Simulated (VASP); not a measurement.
These are PBE GGA, VASP's PBE PAW potentials (set 64) (plane waves; VASP) values and carry that method's errors.

The input files of a VASP run:

**INCAR**
```
LREAL  =  F   ! projection in real space or not
ISMEAR  =  0
SYSTEM  =  Ge2Si6
LASPH  =  T
SIGMA  =  0.05   ! width (eV)
ALGO  =  Normal   ! blocked Davidson
PREC  =  Accurate
LMAXMIX  =  4
GGA  =  PE   ! PBE
NSW  =  60
EDIFFG  =  -0.02
ENCUT  =  400
EDIFF  =  1E-6
LWAVE  =  F
NELM  =  100   ! most electronic steps
IBRION  =  2   ! conjugate gradients
LCHARG  =  F
ISIF  =  3   ! ions, shape and volume
```

POSCAR:
```
Ge2Si6
1
    5.5273445811    -0.0015608248    -0.0015608248
   -0.0015608248     5.5273445811    -0.0015608248
   -0.0015608248    -0.0015608248     5.5273445811
Ge Si
2 6
Direct
  0.9968330647   0.9968330647   0.9968330647
  0.2531669353   0.2531669353   0.2531669353
  0.5029660938   0.5029660938   0.9970472704
  0.7470339062   0.7470339062   0.2529527296
  0.5029660938   0.9970472704   0.5029660938
  0.7470339062   0.2529527296   0.7470339062
  0.9970472704   0.5029660938   0.5029660938
  0.2529527296   0.7470339062   0.7470339062
```

KPOINTS:
```
Automatic mesh
0
Gamma
4 4 4
0 0 0
```

POTCAR, in this order: Ge_d Si (PBE.64 set). Program: vasp_std.

Output

**OUTCAR**
```
 ion  position               nearest neighbor table
   1  0.997  0.997  0.997-   4 2.41   6 2.41   8 2.41   2 2.45
   2  0.253  0.253  0.253-   3 2.41   5 2.41   7 2.41   1 2.45
   3  0.503  0.503  0.997-   4 2.37   6 2.38   8 2.38   2 2.41
   4  0.747  0.747  0.253-   3 2.37   5 2.38   7 2.38   1 2.41
   5  0.503  0.997  0.503-   6 2.37   4 2.38   8 2.38   2 2.41
   6  0.747  0.253  0.747-   5 2.37   3 2.38   7 2.38   1 2.41
   7  0.997  0.503  0.503-   8 2.37   6 2.38   4 2.38   2 2.41
   8  0.253  0.747  0.747-   7 2.37   5 2.38   3 2.38   1 2.41
  LATTYP: Found a trigonal (rhomboedric) cell.
 ALAT       =     5.5273450218
 COS(alpha) =    -0.0005646850
 Subroutine PRICEL returns:
 Original cell was already a primitive cell.
 Subroutine GETGRP returns: Found 12 space group operations
The static configuration has the point symmetry C_3v.
 The point group associated with its full space group is D_3d.
The dynamic configuration has the point symmetry C_3v.
 Subroutine INISYM returns: Found 12 space group operations
 Subroutine IBZKPT returns following result:
 Found     13 irreducible k-points:

 Following reciprocal coordinates:
            Coordinates               Weight
  0.000000  0.000000  0.000000      1.000000
...
```

File OSZICAR:
```
       N       E                     dE             d eps       ncg     rms          rms(c)
DAV:   1     0.358348020151E+03    0.35835E+03   -0.20648E+04   959   0.237E+03
DAV:   2     0.178276546584E+02   -0.34052E+03   -0.33084E+03   828   0.630E+02
DAV:   3    -0.392348452840E+02   -0.57062E+02   -0.56324E+02   926   0.154E+02
DAV:   4    -0.419680259393E+02   -0.27332E+01   -0.27261E+01   999   0.409E+01
DAV:   5    -0.420383834144E+02   -0.70357E-01   -0.70336E-01  1020   0.654E+00    0.870E+00
DAV:   6    -0.416427247836E+02    0.39566E+00   -0.26626E-01   991   0.279E+00    0.527E+00
DAV:   7    -0.414553622200E+02    0.18736E+00   -0.46597E-01   905   0.315E+00    0.336E-01
DAV:   8    -0.414593472845E+02   -0.39851E-02   -0.36044E-02  1006   0.165E+00    0.189E-01
DAV:   9    -0.414609977517E+02   -0.16505E-02   -0.37678E-03   953   0.368E-01    0.122E-01
DAV:  10    -0.414610783020E+02   -0.80550E-04   -0.14081E-04  1175   0.871E-02    0.714E-02
DAV:  11    -0.414612017612E+02   -0.12346E-03   -0.23263E-04   932   0.868E-02    0.281E-02
DAV:  12    -0.414612012168E+02    0.54443E-06   -0.90757E-06   877   0.212E-02
   1 F= -.41461201E+02 E0= -.41461201E+02  d E =-.414612E+02
```

OUTCAR:
```
------------------------ aborting loop because EDIFF is reached ----------------------------------------
  FORCE on cell =-STRESS in cart. coord.  units (eV):
  Direction    XX          YY          ZZ          XY          YZ          ZX
  --------------------------------------------------------------------------------------
  Total        0.0683436      0.0683436      0.0683436      0.0242382      0.0242382      0.0242382
  in kB        0.6484236      0.6484236      0.6484236      0.2299650      0.2299650      0.2299650
  external PRESSURE =       0.6484236 kB  Pullay stress =       0.0000000 kB
  volume of cell :      168.87
      direct lattice vectors                 reciprocal lattice vectors
     5.527344581 -0.001560825 -0.001560825     0.180918730  0.000051103  0.000051103
    -0.001560825  5.527344581 -0.001560825     0.000051103  0.180918730  0.000051103
    -0.001560825 -0.001560825  5.527344581     0.000051103  0.000051103  0.180918730
 POSITION                                       TOTAL-FORCE (eV/Angst)
 -----------------------------------------------------------------------------------
      5.50673      5.50673      5.50673        -0.006713     -0.006713     -0.006713
      1.39855      1.39855      1.39855         0.006713      0.006713      0.006713
      2.77773      2.77773      5.50945        -0.006525     -0.006525     -0.008848
      4.12755      4.12755      1.39582         0.006525      0.006525      0.008848
      2.77773      5.50945      2.77773        -0.006525     -0.008848     -0.006525
      4.12755      1.39582      4.12755         0.006525      0.008848      0.006525
      5.50945      2.77773      2.77773        -0.008848     -0.006525     -0.006525
      1.39582      4.12755      4.12755         0.008848      0.006525      0.006525
 -----------------------------------------------------------------------------------
    total drift:                               -0.000000      0.000000     -0.000000
  FREE ENERGIE OF THE ION-ELECTRON SYSTEM (eV)
  ---------------------------------------------------
  free  energy   TOTEN  =       -41.4612012168 eV

  energy  without entropy=      -41.4612012168  energy(sigma->0) =      -41.46120122

 reached required accuracy - stopping structural energy minimisation
```
(Selected blocks of OUTCAR.)
